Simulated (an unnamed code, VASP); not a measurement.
## Ta2N: VASP beside the unnamed code

Wanted: the spread between two codes on one cell, functional and k mesh. The cell is taken from a series of runs on this material, whose earlier steps may have relaxed, scaled, displaced or heated it; both programs get it as it stands.

Program: the unnamed code. Level of theory: plane waves, with VASP 6.6.1 beside it; PBE. Results are calculated unless marked as measured.

## (1) The structure

The cell holds 3 atoms: 1 N and 2 Ta. Its edges and angles: a = 3.100 Å, b = 3.100 Å, c = 20.000 Å, α = 90.0°, β = 90.0°, γ = 120.0°. Vacuum lies along c.

As a file:

```cif
data_structure
_symmetry_space_group_name_H-M 'P 1'
_symmetry_Int_Tables_number 1
_cell_length_a 3.1000
_cell_length_b 3.1000
_cell_length_c 20.0000
_cell_angle_alpha 90.000
_cell_angle_beta 90.000
_cell_angle_gamma 120.000
_cell_volume 166.45
loop_
_atom_site_label
_atom_site_type_symbol
_atom_site_fract_x
_atom_site_fract_y
_atom_site_fract_z
_atom_site_occupancy
N1 N 0.00000 0.00000 0.50000 1
Ta2 Ta 0.33333 0.66667 0.56000 1
Ta3 Ta 0.66667 0.33333 0.44000 1
```

## (2) VASP: single point, PBE

A single point takes one fixed geometry, so differences don't come from the geometry; what else differs is listed under the comparison.

Lines of VASP's logs that name or quote its potential files are left out.

Contents of INCAR:

```
SYSTEM = Ta2N
PREC = Accurate
ENCUT = 520
EDIFF = 1E-06
NELM = 120
ISMEAR = 0
SIGMA = 0.1
LREAL = .FALSE.
ALGO = Normal
GGA = PE
NBANDS = 19
LASPH = .TRUE.
LORBIT = 11
LWAVE = .FALSE.
LCHARG = .FALSE.
ISIF = 2
LDIPOL = .TRUE.
IDIPOL = 3
DIPOL = 0.5 0.5 0.5
LVHAR = .TRUE.
GGA_COMPAT = .FALSE.
NELMDL = -8
```

Contents of POSCAR:

```
Ta2N
1.0
    3.1000000000      0.0000000000      0.0000000000
   -1.5500000000      2.6846800000      0.0000000000
    0.0000000000      0.0000000000     20.0000000000
N Ta
1 2
Direct
    0.0000000000      0.0000000000      0.5000000000
    0.3333333333      0.6666666667      0.5600000000
    0.6666666667      0.3333333333      0.4400000000
```

Contents of KPOINTS:

```
Automatic mesh
0
Gamma
6 6 1
0 0 0
```

The projector-augmented-wave data sets are N and Ta_pv (PBE family, release 64).

On the command line:

```sh
$ mpirun -np 1 vasp_std
```

Numbers of over 12 decimals in the logs are rounded to 6 here.

Log:

```text
[banner, memory and clock lines left out]
running    1 mpi-ranks, on    1 nodes
 distrk:  each k-point on    1 cores,    1 groups
 distr:  one band on    1 cores,    1 groups

 POSCAR found type information on POSCAR N Ta
 POSCAR found :  2 types and       3 ions
 LDA part: xc-table for (Slater+PW92), standard interpolation
 POSCAR, INCAR and KPOINTS ok, starting setup
 FFT: planning ... GRIDC
 FFT: planning ... GRID_SOFT
 FFT: planning ... GRID
 WAVECAR not read
 entering main loop
       N       E                     dE             d eps       ncg     rms          rms(c)
DAV:   1     0.193313407254E+03    0.19331E+03   -0.14325E+04   322   0.114E+03
DAV:   2    -0.220138136462E+02   -0.21533E+03   -0.21317E+03   357   0.298E+02
DAV:   3    -0.348680929929E+02   -0.12854E+02   -0.12632E+02   334   0.681E+01
DAV:   4    -0.352927111999E+02   -0.42462E+00   -0.41992E+00   379   0.119E+01
DAV:   5    -0.353002878009E+02   -0.75766E-02   -0.75004E-02   350   0.144E+00
DAV:   6    -0.353005977970E+02   -0.31000E-03   -0.30976E-03   377   0.237E-01
DAV:   7    -0.353006154449E+02   -0.17648E-04   -0.17628E-04   372   0.389E-02
DAV:   8    -0.353006156595E+02   -0.21459E-06   -0.21459E-06   340   0.704E-03    0.250E+01
DAV:   9    -0.317932133912E+02    0.35074E+01   -0.31169E+01   344   0.319E+01    0.114E+01
DAV:  10    -0.313967922834E+02    0.39642E+00   -0.35423E+00   304   0.102E+01    0.569E+00
DAV:  11    -0.313154364134E+02    0.81356E-01   -0.40484E-01   306   0.476E+00    0.567E-01
DAV:  12    -0.313114644810E+02    0.39719E-02   -0.79374E-02   339   0.148E+00    0.323E-01
DAV:  13    -0.313105243290E+02    0.94015E-03   -0.15969E-02   342   0.827E-01    0.123E-01
DAV:  14    -0.313101676449E+02    0.35668E-03   -0.23088E-03   316   0.301E-01    0.322E-02
[...]
DAV:  19    -0.313103968029E+02   -0.40119E-04   -0.86830E-06   296   0.159E-02    0.321E-03
DAV:  20    -0.313104010722E+02   -0.42693E-05   -0.91335E-07   209   0.722E-03    0.733E-04
DAV:  21    -0.313104100769E+02   -0.90047E-05   -0.14437E-06   222   0.339E-03    0.476E-04
DAV:  22    -0.313104134960E+02   -0.34191E-05   -0.26514E-07   200   0.226E-03    0.439E-04
DAV:  23    -0.313104204712E+02   -0.69752E-05   -0.25994E-07   195   0.140E-03    0.287E-04
DAV:  24    -0.313104220159E+02   -0.15447E-05   -0.42834E-08   151   0.756E-04    0.184E-04
DAV:  25    -0.313104237122E+02   -0.16963E-05   -0.15316E-07   189   0.629E-04    0.549E-05
DAV:  26    -0.313104238414E+02   -0.12920E-06   -0.59289E-09   148   0.199E-04
   1 F= -.31310424E+02 E0= -.31301004E+02  d E =-.188395E-01
```

From OUTCAR (step 2):

```text
ion  position               nearest neighbor table
   1  0.000  0.000  0.500-   2 2.15   3 2.15   3 2.15   2 2.15   3 2.15   2 2.15
   2  0.333  0.667  0.560-   1 2.15   1 2.15   1 2.15   3 2.99   3 2.99   3 2.99
   3  0.667  0.333  0.440-   1 2.15   1 2.15   1 2.15   2 2.99   2 2.99   2 2.99

  LATTYP: Found a hexagonal cell.
 ALAT       =     3.1000000000
 C/A-ratio  =     6.4516129032

 Subroutine GETGRP returns: Found 12 space group operations
 (whereof 12 operations were pure point group operations)

The static configuration has the point symmetry D_3d.

 Found      7 irreducible k-points:

   k-points           NKPTS =      7   k-points in BZ     NKDIM =      7   number of bands    NBANDS=     19

   dimension x,y,z NGX =    24 NGY =   24 NGZ =  150
   dimension x,y,z NGXF=    48 NGYF=   48 NGZF=  300

   ENCUT  =  520.0 eV  38.22 Ry    6.18 a.u.   5.76  5.76 37.19*2*pi/ulx,y,z

   NELECT =      27.0000    total number of electrons

 k-points in reciprocal lattice and weights: Automatic mesh
   0.00000000  0.00000000  0.00000000       0.028
   0.16666667  0.00000000  0.00000000       0.167
   0.33333333  0.00000000  0.00000000       0.167
   0.50000000  0.00000000  0.00000000       0.083
   0.16666667  0.16666667  0.00000000       0.167
   0.33333333  0.16666667  0.00000000       0.333
   0.33333333  0.33333333  0.00000000       0.056

 dipolmoment           0.000000      0.000000      0.000000 electrons x Angstroem

 average (electrostatic) potential at core
       1 -72.8551       2 -45.3418       3 -45.3418

 E-fermi :  -1.7019

 k-point     1 :       0.0000    0.0000    0.0000
  band No.  band energies     occupation
    ...
     11      -4.5868      2.00000
     12      -2.7700      2.00000
     13      -2.6477      2.00000
     14      -2.2847      2.00000
     15      -2.2846      2.00000
     16      -0.4831      0.00000
     17      -0.3643      0.00000
     18      -0.3643      0.00000
     19       0.4968      0.00000

 k-point     2 :       0.1667    0.0000    0.0000
  band No.  band energies     occupation
    ...
     11      -3.9731      2.00000
     12      -3.5038      2.00000
     13      -3.1597      2.00000
     14      -2.0822      2.00000
     15      -1.6895      0.86163
     16      -0.9098      0.00000
     17      -0.3999      0.00000
     18       0.0182      0.00000
     19       1.2123      0.00000

 k-point     3 :       0.3333    0.0000    0.0000
  band No.  band energies     occupation
    ...
      9      -8.5245      2.00000
     10      -8.0943      2.00000
     11      -5.0413      2.00000
     12      -3.1485      2.00000
     13      -2.6459      2.00000
     14      -0.8474      0.00000
     15      -0.6789      0.00000
     16      -0.3567      0.00000
     17       0.1748      0.00000
     18       1.0478      0.00000
    ...

  Total       -1.4402935     -1.4402948     -1.5495548      0.0000000      0.0000000      0.0000000
  in kB      -13.8636430    -13.8636559    -14.9153453      0.0000000      0.0000000      0.0000000
  external PRESSURE =     -14.2142147 kB  Pullay stress =       0.0000000 kB

  energy-cutoff  :      520.00
  volume of cell :      166.45
      direct lattice vectors                 reciprocal lattice vectors
     3.100000000  0.000000000  0.000000000     0.322580645  0.186241936  0.000000000
    -1.550000000  2.684680000  0.000000000     0.000000000  0.372483871  0.000000000
     0.000000000  0.000000000 20.000000000     0.000000000  0.000000000  0.050000000

 POSITION                                       TOTAL-FORCE (eV/Angst)
 -----------------------------------------------------------------------------------
      0.00000      0.00000     10.00000         0.000000      0.000000      0.000000
     -0.00000      1.78979     11.20000         0.000000      0.000000     -0.635877
      1.55000      0.89489      8.80000        -0.000000     -0.000000      0.635877
 -----------------------------------------------------------------------------------
    total drift:                                0.000000      0.000000      0.000000

  FREE ENERGIE OF THE ION-ELECTRON SYSTEM (eV)
  ---------------------------------------------------
  free  energy   TOTEN  =       -31.3104238414 eV

  energy  without entropy=      -31.2915843707  energy(sigma->0) =      -31.30100411

 vacuum level on the upper side and lower side of the slab         3.097         3.097

 total charge
# of ion       s       p       d       tot
------------------------------------------
    1        1.254   2.492   0.000   3.746
    2        0.306   6.188   2.314   8.807
    3        0.306   6.188   2.314   8.807
--------------------------------------------------
tot          1.865  14.867   4.628  21.360

[... 3 further parts left out ...]
```

This run has no spin polarisation. Its electron count is odd, so without a moment it is a metal by construction.

## (3) the unnamed code: single point, PBE

The unnamed code runs on its default PAW (the set named soft_2) files.

The same cell, functional, mesh and smearing now go to the unnamed code, which takes its cutoff from its data sets.

Contents of input.yaml:

```yaml
crystal:
  lattice:
    - [3.1, 0.0, 0.0]
    - [-1.55, 2.68468, 0.0]
    - [0.0, 0.0, 20.0]
  atoms:
    - { symbol: "N", position: [0.0, 0.0, 0.5] }
    - { symbol: Ta, position: [0.333333, 0.666667, 0.56] }
    - { symbol: Ta, position: [0.666667, 0.333333, 0.44] }
  periodic: [true, true, false]
kpoints:
  mp_grid: { grid: [6, 6, 1] }
hamiltonian:
  xc: pbe
scf:
  occupations: { method: gaussian, width: 0.1 }
output:
  forces: true
  stress: true
  eigenvalues: true
```

On the command line:

```sh
$ dft run input.yaml --threads 4 --pin off --max-ram 14336MiB --backend cpu --events-out ev --progress --plain --runs-dir out
```

Log:

```text
Warning: crystal.periodic: the lattice vector that does not repeat stood 0.000° off the slab's normal, 20.000 Å along it as the deck builds it. The run solves the slab on a vector along the normal, 28.600 Å long, with every atom where it was (on the deck's vector they left 17.60 Å outside them, and the widest stretch free of ions among them is 1.20 Å). A fractional position that the run reports is one of the run's ce [...]
Warning: the atoms were moved onto the symmetric positions of the space group found under crystal.symmetry.tolerance 1.0e-5 (fractional; no operation is sought that the atoms, as they stand in a round, miss by more than twice it, and no atom is moved by as much as it), and the run uses the moved positions. Before a round's move an operation carried an atom to 3.10e-6 Å from where it should land, the largest such dist [...]
crystal.periodic: the lattice vector that does not repeat stood 0.000° off the slab's normal, 20.000 Å along it as the deck builds it. The run solves the slab on a vector along the normal, 28.600 Å long, with every atom where it was (on the deck's vector they left 17.60 Å outside them, and the widest stretch free of ions among them is 1.20 Å). A fractional position that the run reports is one of the run's cell, which [...]
Engine: dft, aarch64-unknown-linux-gnu
Pseudopotentials: kind: paw
Pseudopotential: N, paw, valence charge 5, recommended cutoff 420 eV (normal), N.paw
Pseudopotential: Ta, paw, valence charge 13, recommended cutoff 420 eV (normal), Ta.paw
Functional definition: PBE
  parameter kappa = 0.804
  parameter beta = 0.066725
  exchange = pbe_x(kappa = kappa, mu = beta*pi^2/3)
  correlation = pbe_c(beta = beta)
Crystal: 3 atoms, lattice volume = 238.024 Å³
Basis set: ecut = 420 eV, 4631 PW (Γ), exchange–correlation on 48×48×384 points (8 copies of the dense FFT grid, shifted against one another)
Bands: 20, of which v1, the nominal top of the filled ones, is band 16 counted from 1 (15 counted from 0)
Symmetry: 12 space group operations
Space group: P-3m1 (ITA 164), of the structure as read, at distance tolerance 6.2e-5 Å
k-points: 7 of 36
Non-local potential: N, projectors of the file, l = 0: 2, l = 1: 2, l = 2: 1
Non-local potential: Ta, projectors of the file, l = 0: 3, l = 1: 2, l = 2: 2, l = 3: 1
PAW form: soft (Blöchl's): semilocal exchange-correlation on the pseudo side does not see the compensation charge
PAW one-centre angular grid: N, 110 points (default); XC on 64 Gauss nodes
PAW one-centre angular grid: Ta, 590 points (default); XC on 64 Gauss nodes
Initial density: superposition of atomic densities (neutral atoms: chi_scale 0, normalization atom), corrected by the library's trained network
Initial wavefunctions: pseudopotential atomic-orbital guess
Functional: x = pbe(κ = 0.804, μ = 0.219515), c = pbe(β = 0.066725)
SCF iter   1: F=—  HF=-20247.837451 eV  |F-HF|=—  |Δ(HF+E_count)|=         —  Δρ=5.45e-3  dr2=5.45e-2  ethr=1.77e-3  ⟨swp⟩=11.7  Hψ=1136  notcnv=0
preconditioner: auto → LDOS  [insulator: Δε(μ)=0.299 eV  Ē_g=7.613 eV  σ=0.100 eV  W_gap=0.66  n_scr=16 (ndim 8)  ℏωp=9.3 eV  f_vac=0.745  D(μ)=4.11/eV (n_scr^D=16)  ε∞_Penn≈2.5  β→1.0]
SCF iter   2: F=—  HF=-20247.830628 eV  |F-HF|=—  |Δ(HF+E_count)|=   6.82e-3  Δρ=1.20e-3  dr2=5.08e-3  ethr=1.76e-4  ⟨swp⟩=3.4  Hψ=312  notcnv=0  defer=1
SCF iter   3: F=—  HF=-20247.831237 eV  |F-HF|=—  |Δ(HF+E_count)|=   6.09e-4  Δρ=7.01e-4  dr2=1.94e-3  ethr=1.64e-5  ⟨swp⟩=3.9  Hψ=316  notcnv=0  defer=1
SCF iter   4: F=—  HF=-20247.831067 eV  |F-HF|=—  |Δ(HF+E_count)|=   1.69e-4  Δρ=1.99e-4  dr2=1.87e-4  ethr=6.24e-6  ⟨swp⟩=3.4  Hψ=282  notcnv=0  defer=1
SCF iter   5: F=—  HF=-20247.831067 eV  |F-HF|=—  |Δ(HF+E_count)|=   3.23e-7  Δρ=4.19e-5  dr2=3.78e-6  ethr=6.04e-7  ⟨swp⟩=4.0  Hψ=301  notcnv=0  defer=1
SCF iter   6: F=—  HF=-20247.831173 eV  |F-HF|=—  |Δ(HF+E_count)|=   1.05e-4  Δρ=9.67e-6  dr2=2.78e-7  ethr=1.22e-8  ⟨swp⟩=4.1  Hψ=334  notcnv=0  defer=1
SCF iter   7: F=-20247.831173 eV  HF=-20247.831173 eV  |F-HF|=3.82e-8  |Δ(HF+E_count)|=   3.70e-7  Δρ=2.47e-6  dr2=1.52e-8  ethr=3.23e-10  ⟨swp⟩=14.6  Hψ=974  notcnv=0
SCF 1 converged in 7 iterations: F = -20247.831173 eV  dr2 = 1.52e-8
  greatest PAW one-centre occupation: 0.999 electrons in one spin orbital (limit 2), on the Ta atom at site 2 (counted from 0), in its partial waves of l = 0
SCF converged after 7 iterations
Free energy (F): -20247.831173 eV
Harris-Foulkes:  -20247.831173 eV  (|F-HF|=3.82e-8)
Internal energy: -20247.811975 eV  (E = F + TS)
E sigma→0 (E₀):  -20247.821574 eV
Entropy (-TS):   -0.019198 eV (-6.399 meV/atom)
Fermi energy:    -4.802920 eV
--- Per-component energies (eV) ---
  E_band       = -933.541419
  E_kinetic    = 860.052410
  E_local      = -61563.706374  (includes V_loc(G=0)·N_el)
  E_nonlocal   = 73.199599
  E_hartree    = 30211.510165
  E_xc         = -494.860166
  E_vxc        = -481.628605  (∫ρ·V_xc dr)
  E_paw        = -16919.994532  (= ΣΔE_a)
  E_vpaw       = -244.476719  (= ΣTr[D̂ρ^β])
  E_aug_tail   = 0.000427  (compensation charges beyond the density's cutoff)
  E_ewald      = 27585.986496
  E_smearing   = -0.019198  (= −TS)
  E_closure    = -0.000000  (closes the sum)
  Σ components = -20247.831173   (vs F -20247.831173, Δ=0.00e0)
--- Forces (eV/Å), atoms counted from 1 ---
  atom   1  N      0.00000000     0.00000000     0.00000000
  atom   2  Ta     0.00000000     0.00000000    -0.66355406
  atom   3  Ta     0.00000000     0.00000000     0.66355406
  max |Σ_I F_I| component: 1.11e-16 eV/Å
--- 2D stress c σ (N/m, compression-positive) ---
       -3.024049       0.000000       0.000000
       -0.000000      -3.024049       0.000000
        0.000000       0.000000       0.000000
  P = ½ c Tr σ = -3.0240 N/m
--- Band table (eV; the first three rows and the last of 7) ---
  k-point 0: bands = [... 12 lower, -7.6954, -5.8747, -5.7413, -5.3838, -5.3838, -3.5959, -3.4539, -3.4539]
  k-point 1: bands = [... 12 lower, -7.0791, -6.6032, -6.2639, -5.1782, -4.7879, -4.0104, -3.4954, -3.0851]
  k-point 2: bands = [... 12 lower, -8.1405, -6.2490, -5.7482, -3.9560, -3.7772, -3.4541, -2.9251, -2.0496]
  k-point 6: bands = [... 12 lower, -6.1956, -6.1956, -6.1862, -4.6708, -3.3565, -3.3565, -1.8722, -1.8722]
```

Run time: 0.83 s. Hardware: 4 threads of Arm Neoverse V1, shared host; peak memory 0.47 GiB.

## (4) Side by side

Known differences besides the potentials themselves: the unnamed code cuts the interaction across the vacuum, VASP repeats the sheet with a dipole correction (LDIPOL); the data sets hold 31 valence electrons in the unnamed code (on its default PAW (the set named soft_2) files) and 27 in VASP; the cutoff is 420 eV in the unnamed code and 520 eV in VASP. Total energies have different zeros and are not compared.

Forces (eV/Å; atoms numbered as in POSCAR):

```
atom       unnamed x, y, z          VASP x, y, z
  N1   0.000, 0.000, 0.000   0.000, 0.000, 0.000
 Ta2  0.000, 0.000, -0.664  0.000, 0.000, -0.636
 Ta3   0.000, 0.000, 0.664   0.000, 0.000, 0.636
```

The forces differ by 13 meV/Å r.m.s., which is 4.4 % of the r.m.s. force of 0.300 eV/Å (both taken over all components). Where the cell holds vacuum, a pressure given here is an average over it and none of the material.

## (5) Further runs

Further runs change the set-up of one program: the unnamed code's method, potentials or start, or VASP's data sets, cutoff or form of LDA. The table gives that difference for each run.

```
                                   run  r.m.s. force difference (meV/Å)
                              as above                               13
VASP with the data sets N and Ta_sv_GW                              3.9
```

## (6) Results

```
r.m.s. force difference (single point, PBE) : 4.4 % of the r.m.s. force
```

**Reading.** The r.m.s. force difference is 4.4 % of the r.m.s. force (single point, PBE), beyond the 3 % picked in this series as the mark of a large difference. The data sets hold unlike numbers of valence electrons (31 in the unnamed code and 27 in VASP), so part of the differences may come from the potentials. Single point, PBE, VASP with the data sets N and Ta_sv_GW: r.m.s. force difference goes from 13 to 3.9 meV/Å. Such differences can come from data sets, numerical settings and the points named under the comparisons, not from the functional's error against experiment.

[Lines on the potential files, build, host, timing and source positions are cut from VASP's logs without a mark.]

[Logs are printed without paths, hosts, clocks, repeated set-up lines and the standing remarks that a program may print on its own settings, such as how far it seeks lower states.]

[Hosts, paths, dates, database ids (printed as entryN), source tags and the programs' standing remarks are cut or masked in the printed files.]

[VASP runs that did not converge can be left out without a line of their own.]
